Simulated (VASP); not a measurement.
Calculation: SCAN meta-GGA, VASP's PBE PAW potentials (set 64) (plane waves; VASP).

A VASP calculation is set up with these files.

### INCAR
```
SYSTEM = K2S
PREC = Accurate
ENCUT = 520
EDIFF = 1E-7
NELM = 100
ALGO = Normal
LREAL = .FALSE.
LASPH = .TRUE.
ISMEAR = 0
SIGMA = 0.05
METAGGA = SCAN
LMIXTAU = .TRUE.
LWAVE = .FALSE.
LCHARG = .FALSE.
ISIF = 2
```

KPOINTS:
```
Automatic mesh
0
Gamma
5 5 5
0 0 0
```

**POSCAR**
```
K2S
1
    0.0000000000     3.7260165048     3.7260165048
    3.7260165048     0.0000000000     3.7260165048
    3.7260165048     3.7260165048     0.0000000000
K S
2 1
Direct
  0.2500000000   0.2500000000   0.2500000000
  0.7500000000   0.7500000000   0.7500000000
  1.0000000000   0.0000000000   1.0000000000
```

POTCAR, in this order: K_sv S (PBE.64 set). Program: vasp_std.

Output

OUTCAR:
```
 ion  position               nearest neighbor table
   1  0.250  0.250  0.250-   3 3.23   3 3.23   3 3.23   3 3.23   2 3.73   2 3.73   2 3.73   2 3.73
                             2 3.73   2 3.73
   2  0.750  0.750  0.750-   3 3.23   3 3.23   3 3.23   3 3.23   1 3.73   1 3.73   1 3.73   1 3.73
                             1 3.73   1 3.73
   3  0.000  0.000  0.000-   2 3.23   2 3.23   2 3.23   1 3.23   1 3.23   1 3.23   2 3.23   1 3.23
  LATTYP: Found a face centered cubic cell.
 ALAT       =     7.4520330096
 Subroutine PRICEL returns:
 Original cell was already a primitive cell.
 Subroutine GETGRP returns: Found 48 space group operations
The static configuration has the point symmetry O_h .
The dynamic configuration has the point symmetry O_h .
 Subroutine INISYM returns: Found 48 space group operations
 Subroutine IBZKPT returns following result:
 Found     10 irreducible k-points:

 Following reciprocal coordinates:
            Coordinates               Weight
  0.000000  0.000000  0.000000      1.000000
  0.200000  0.000000  0.000000      8.000000
  0.400000  0.000000  0.000000      8.000000
  0.200000  0.200000  0.000000      6.000000
  0.400000  0.200000  0.000000     24.000000
 -0.400000  0.200000  0.000000     24.000000
...
```

### OSZICAR
```
       N       E                     dE             d eps       ncg     rms          rms(c)
DAV:   1     0.136305522821E+03    0.13631E+03   -0.11430E+04   320   0.132E+03
DAV:   2    -0.221073473039E+02   -0.15841E+03   -0.15516E+03   360   0.361E+02
DAV:   3    -0.367037812424E+02   -0.14596E+02   -0.14573E+02   616   0.832E+01
DAV:   4    -0.370716727350E+02   -0.36789E+00   -0.36773E+00   440   0.128E+01
DAV:   5    -0.370876410054E+02   -0.15968E-01   -0.15968E-01   536   0.179E+00    0.498E+00
DAV:   6    -0.315334594381E+02    0.55542E+01   -0.52508E+00   472   0.197E+01    0.402E+00
DAV:   7    -0.296135527682E+02    0.19199E+01   -0.10332E+00   392   0.887E+00    0.314E+00
DAV:   8    -0.297534541898E+02   -0.13990E+00   -0.61219E-01   328   0.686E+00    0.222E+00
DAV:   9    -0.296989631420E+02    0.54491E-01   -0.72027E-01   320   0.685E+00    0.136E+00
DAV:  10    -0.300176121006E+02   -0.31865E+00   -0.51411E-01   320   0.557E+00    0.285E-01
DAV:  11    -0.300735172762E+02   -0.55905E-01   -0.91297E-02   320   0.272E+00    0.295E-01
DAV:  12    -0.300565931686E+02    0.16924E-01   -0.28944E-02   320   0.216E+00    0.596E-02
DAV:  13    -0.300716811907E+02   -0.15088E-01   -0.33872E-02   320   0.235E+00    0.115E-01
DAV:  14    -0.300761717064E+02   -0.44905E-02   -0.69344E-03   320   0.949E-01    0.487E-02
DAV:  15    -0.300765887135E+02   -0.41701E-03   -0.94141E-04   384   0.340E-01    0.212E-02
DAV:  16    -0.300778087351E+02   -0.12200E-02   -0.29943E-03   336   0.742E-01    0.152E-02
DAV:  17    -0.300780860915E+02   -0.27736E-03   -0.34316E-04   368   0.249E-01    0.143E-02
DAV:  18    -0.300781723014E+02   -0.86210E-04   -0.41499E-04   336   0.299E-01    0.137E-02
DAV:  19    -0.300781963329E+02   -0.24032E-04   -0.49492E-05   352   0.101E-01    0.846E-03
DAV:  20    -0.300782010594E+02   -0.47266E-05   -0.29518E-05   352   0.752E-02    0.445E-03
DAV:  21    -0.300782015104E+02   -0.45097E-06   -0.71064E-06   416   0.326E-02    0.178E-03
DAV:  22    -0.300782015402E+02   -0.29792E-07   -0.19839E-06   408   0.149E-02    0.465E-04
DAV:  23    -0.300782019673E+02   -0.42714E-06   -0.39816E-07   288   0.948E-03    0.229E-04
DAV:  24    -0.300782018613E+02    0.10605E-06   -0.17334E-07   288   0.531E-03    0.208E-04
DAV:  25    -0.300782018952E+02   -0.33935E-07   -0.78430E-08   288   0.338E-03
   1 F= -.30078202E+02 E0= -.30078202E+02  d E =-.155592E-14
```

File OUTCAR:
```
------------------------ aborting loop because EDIFF is reached ----------------------------------------
  FORCE on cell =-STRESS in cart. coord.  units (eV):
  Direction    XX          YY          ZZ          XY          YZ          ZX
  --------------------------------------------------------------------------------------
  Total       -0.3586456     -0.3586456     -0.3586456      0.0000000     -0.0000000      0.0000000
  in kB       -5.5540749     -5.5540749     -5.5540749      0.0000000     -0.0000000      0.0000000
  external PRESSURE =      -5.5540749 kB  Pullay stress =       0.0000000 kB
  volume of cell :      103.46
      direct lattice vectors                 reciprocal lattice vectors
     0.000000000  3.726016505  3.726016505    -0.134191569  0.134191569  0.134191569
     3.726016505  0.000000000  3.726016505     0.134191569 -0.134191569  0.134191569
     3.726016505  3.726016505  0.000000000     0.134191569  0.134191569 -0.134191569
 POSITION                                       TOTAL-FORCE (eV/Angst)
 -----------------------------------------------------------------------------------
      1.86301      1.86301      1.86301         0.000000     -0.000000     -0.000000
      5.58902      5.58902      5.58902        -0.000000     -0.000000     -0.000000
      0.00000      0.00000      0.00000         0.000000      0.000000      0.000000
 -----------------------------------------------------------------------------------
    total drift:                               -0.000000     -0.000000      0.000000
  FREE ENERGIE OF THE ION-ELECTRON SYSTEM (eV)
  ---------------------------------------------------
  free  energy   TOTEN  =       -30.0782018952 eV

  energy  without entropy=      -30.0782018952  energy(sigma->0) =      -30.07820190
```
(Selected blocks of OUTCAR.)

File OUTCAR:
```
 val. band max:       -0.7009337682   @ k =  -0.4000   0.4000   0.0000

 cond. band min:       1.9682423922   @ k =   0.0000   0.0000   0.0000


 Fermi energy:        -0.4346905993

 k-point     1 :       0.0000    0.0000    0.0000
  band No.  band energies     occupation
      1     -31.2298      2.00000
      2     -31.1561      2.00000
      3     -14.0044      2.00000
      4     -14.0043      2.00000
      5     -14.0043      2.00000
      6     -13.7851      2.00000
      7     -13.7850      2.00000
      8     -13.7850      2.00000
      9     -10.7499      2.00000
     10      -0.8700      2.00000
     11      -0.8700      2.00000
     12      -0.8699      2.00000
     13       1.9682      0.00000
     14       5.2535      0.00000
     15       5.2535      0.00000
     16       7.2100      0.00000

 k-point     2 :       0.2000    0.0000    0.0000
  band No.  band energies     occupation
      1     -31.2224      2.00000
      2     -31.1629      2.00000
      3     -13.9972      2.00000
      4     -13.9861      2.00000
      5     -13.9860      2.00000
      6     -13.8394      2.00000
      7     -13.8085      2.00000
      8     -13.8084      2.00000
      9     -10.6811      2.00000
     10      -1.0837      2.00000
     11      -0.8287      2.00000
     12      -0.8287      2.00000
     13       2.6873      0.00000
     14       5.2872      0.00000
     15       5.2872      0.00000
     16       6.4387      0.00000

 k-point     3 :       0.4000    0.0000    0.0000
  band No.  band energies     occupation
      1     -31.2035      2.00000
      2     -31.1808      2.00000
      3     -13.9962      2.00000
      4     -13.9356      2.00000
      5     -13.9355      2.00000
      6     -13.9111      2.00000
      7     -13.8672      2.00000
      8     -13.8671      2.00000
      9     -10.5772      2.00000
     10      -1.2701      2.00000
     11      -0.7615      2.00000
     12      -0.7615      2.00000
     13       3.8391      0.00000
...
```

The compound is K2S in the antifluorite structure. This cell is one point of a volume scan, at 1.03 of the reference volume.
